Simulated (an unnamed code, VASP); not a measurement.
# Cross-check of Ru (ladder Ru chain) between VASP and the unnamed code, part 2 of 2

One calculation is typed for both programs; each brings its own data sets. How far apart do they land? The structure shown is the start of the unnamed-code relaxation below; VASP solves that cell, so the two are compared at the walk's first step. Other levels of theory on this material are compared in a session of their own.

VASP 6.6.1 and the unnamed code.

So far: The structure; the unnamed code: relaxation, RPBE; VASP: single point, RPBE, start cell.

## (4) Comparison

Known differences besides the potentials themselves: VASP starts from the moments at which the unnamed code ended; the data sets hold 32 valence electrons in the unnamed code (on its default PAW (the set named soft_2) files) and 28 in VASP; the cutoff is 420 eV in the unnamed code and 400 eV in VASP; the unnamed code makes its cores anew for this functional, VASP keeps those of its PBE data sets. Total energies have different zeros and are not compared.

Forces (eV/Å; atoms numbered as in POSCAR):

| atom | unnamed code x, y, z | VASP x, y, z |
| --- | --- | --- |
| Ru1 | 2.118, 0.000, 0.000 | 2.127, 0.000, 0.000 |
| Ru2 | -2.118, 0.000, 0.000 | -2.127, 0.000, 0.000 |

The forces differ by 4.8 meV/Å r.m.s., which is 0.4 % of the r.m.s. force of 1.228 eV/Å (both taken over all components). Moments aren't recorded for both runs of this pair, so they may hold unlike magnetic states.

## (5) the unnamed code: relaxation, PBEsol

The two programs are compared at the cell with which this relaxation starts, whose forces are those of its first step.

The structure compared here is the start of the unnamed-code relaxation; VASP solves that cell, so the two are compared at the walk's first step.

input.yaml reads:

```yaml
crystal:
  lattice:
    - [9.0, 0.0, 0.0]
    - [0.0, 7.5, 0.0]
    - [0.0, 0.0, 2.85722]
  atoms:
    - { symbol: Ru, position: [0.364382222, 0.5, 0.0], spin: 2.0 }
    - { symbol: Ru, position: [0.635617778, 0.5, 0.5], spin: 2.0 }
magnetization:
  spin_polarized: true
kpoints:
  mp_grid: { grid: [1, 1, 28] }
scf:
  occupations: { method: fermi_dirac, width: 0.05 }
hamiltonian:
  xc: pbesol
relax:
  cell: { fix: [a, b, alpha, beta, gamma] }
  max_steps: 60
```

Launch:

```sh
> dft run input.yaml --threads 4 --pin off --max-ram 8192MiB --backend cpu --events-out ev --progress --plain --runs-dir out
```

Numbers of over 12 decimals in the logs are rounded to 6 here.

The program printed:

```text
[...]
Crystal: 2 atoms, lattice volume = 192.862 Å³
Basis set: ecut = 420 eV, 3771 PW (Γ), exchange–correlation on 128×108×40 points (8 copies of the dense FFT grid, shifted against one another)
Bands: 22, of which v1, the nominal top of the filled ones, is band 16 counted from 1 (15 counted from 0)
Symmetry: 8 space group operations
[...]
0.000000       0.000000       0.013238
  P = ⅓ Tr σ = -0.0778 GPa (-0.778 kbar)
--- Relaxed structure (11 steps of the walk, 10 accepted, 1 SCFs on fresh bases) ---
[...]
cell:  # Å, volume = 162.2613 Å³
    - [9.0, 0.0, 0.0]
    - [0.0, 7.5, 0.0]
    - [0.0, 0.0, 2.403872]
  atoms:
    - { symbol: Ru, position: [0.383301, 0.5, 0.0] }
    - { symbol: Ru, position: [0.616699, 0.5, 0.500000] }
[key lines of the parts left out:]
SCF converged after 10 iterations
Magnetization: 1.8576 μB (16.9288 up, 15.0712 down)
Free energy (F): -11625.754826 eV
Fermi energy:    0.122235 eV
```

Elapsed: 38 s, on 4 threads of Intel Xeon 6975P-C (Granite Rapids), shared host.

## (6) VASP: single point, PBEsol, start cell

The same cell, functional, mesh and smearing now go to VASP, with its own data sets.

INCAR reads:

```
SYSTEM = Ru
PREC = Accurate
ENCUT = 400
EDIFF = 1E-06
NELM = 200
ISMEAR = -1
SIGMA = 0.05
LREAL = .FALSE.
ALGO = Normal
GGA = PS
NBANDS = 22
ISPIN = 2
MAGMOM = 0.67 0.67
LASPH = .TRUE.
LMAXMIX = 4
LORBIT = 11
LWAVE = .FALSE.
LCHARG = .FALSE.
ISIF = 2
GGA_COMPAT = .FALSE.
KPAR = 2
```

POSCAR reads:

```
Ru
1.0
    9.0000000000      0.0000000000      0.0000000000
    0.0000000000      7.5000000000      0.0000000000
    0.0000000000      0.0000000000      2.8572200000
Ru
2
Direct
    0.3643822222      0.5000000000      0.0000000000
    0.6356177778      0.5000000000      0.5000000000
```

KPOINTS reads:

```
Automatic mesh
0
Gamma
1 1 28
0 0 0
```

Potentials, in the order of the species: Ru_pv (PBE family, release 64).

Launch:

```sh
> mpirun -np 2 vasp_std
```

The program printed:

```text
[banner, memory and clock lines left out]
running    2 mpi-ranks, on    1 nodes
[...]
[... a notice as in an earlier step ...]

 LDA part: xc-table for (Slater+PW92), standard interpolation
 POSCAR, INCAR and KPOINTS ok, starting setup
[...]
entering main loop
       N       E                     dE             d eps       ncg     rms          rms(c)
DAV:   1     0.124919147696E+03    0.12492E+03   -0.14104E+04  1800   0.815E+02
DAV:   2    -0.701397329972E+01   -0.13193E+03   -0.12634E+03  1578   0.225E+02
DAV:   3    -0.115151321565E+02   -0.45012E+01   -0.41618E+01  1574   0.345E+01
DAV:   4    -0.116085722368E+02   -0.93440E-01   -0.93325E-01  1744   0.460E+00
[...]
DAV:  18    -0.114630071841E+02   -0.64227E-05   -0.84344E-06  1232   0.125E-02    0.490E-03
DAV:  19    -0.114630037154E+02    0.34687E-05   -0.56750E-06  1244   0.950E-03    0.235E-03
DAV:  20    -0.114630043852E+02   -0.66974E-06   -0.11628E-06  1126   0.423E-03
   1 F= -.11463004E+02 E0= -.11449317E+02  d E =-.273744E-01  mag=     5.4170
```

Parts of OUTCAR (step 6):

```text
  Total       -6.8976186     -0.4056052    -10.1649501      0.0000000      0.0000000      0.0000000
  in kB      -57.3010138     -3.3695095    -84.4439186      0.0000000      0.0000000      0.0000000
  external PRESSURE =     -48.3714806 kB  Pullay stress =       0.0000000 kB

 POSITION                                       TOTAL-FORCE (eV/Angst)
 -----------------------------------------------------------------------------------
      3.27944      3.75000      0.00000         2.739873      0.000000      0.000000
      5.72056      3.75000      1.42861        -2.739873      0.000000      0.000000
 -----------------------------------------------------------------------------------
    total drift:                                0.000000     -0.000000     -0.000000

  FREE ENERGIE OF THE ION-ELECTRON SYSTEM (eV)
  ---------------------------------------------------
  free  energy   TOTEN  =       -11.4630043852 eV

  energy  without entropy=      -11.4356299631  energy(sigma->0) =      -11.44931717

 magnetization (x)
# of ion       s       p       d       tot
------------------------------------------
    1        0.050   0.019   2.260   2.328
    2        0.050   0.019   2.260   2.328
--------------------------------------------------
tot          0.100   0.038   4.520   4.657

[... 1 part as in an earlier step ...]

[... 2 further parts left out ...]
[key lines of the parts left out:]
E-fermi :  -1.9196
```

## (7) Side by side

What differs besides the data sets and the points named for the pairs above, as far as they apply: the data sets hold 32 valence electrons in the unnamed code (on its default PAW (the set named soft_2) files) and 28 in VASP. Total energies have different zeros and are not compared.

Forces (eV/Å; atoms numbered as in POSCAR):

| atom | unnamed code x, y, z | VASP x, y, z |
| --- | --- | --- |
| Ru1 | 2.734, 0.000, 0.000 | 2.740, 0.000, 0.000 |
| Ru2 | -2.734, 0.000, 0.000 | -2.740, 0.000, 0.000 |

The forces differ by 3.6 meV/Å r.m.s., which is 0.2 % of the r.m.s. force of 1.582 eV/Å (both taken over all components). Moments aren't recorded for both runs of this pair, so they may hold unlike magnetic states.

## (8) Outcome

| Property | Result |
| --- | --- |
| r.m.s. force difference (single point, RPBE, start cell) | 0.39 % of the r.m.s. force |
| r.m.s. force difference (single point, PBEsol, start cell) | 0.23 % of the r.m.s. force |

The r.m.s. force difference is 0.39 % of the r.m.s. force (single point, RPBE, start cell), within the 3 % picked in this series as the mark of a large difference. The data sets hold unlike numbers of valence electrons (32 in the unnamed code and 28 in VASP), so part of the differences may come from the potentials. 9 further pairs of this series are not shown here. Such differences can come from data sets, numerical settings and the points named under the comparisons, not from the functional's error against experiment.

[Lines on the potential files, build, host, timing and source positions are cut from VASP's logs without a mark.]

[Logs are printed without paths, hosts, clocks, repeated set-up lines and the standing remarks that a program may print on its own settings, such as how far it seeks lower states.]

[Hosts, paths, dates, database ids (printed as entryN), source tags and the programs' standing remarks are cut or masked in the printed files.]

[VASP runs that did not converge can be left out without a line of their own.]
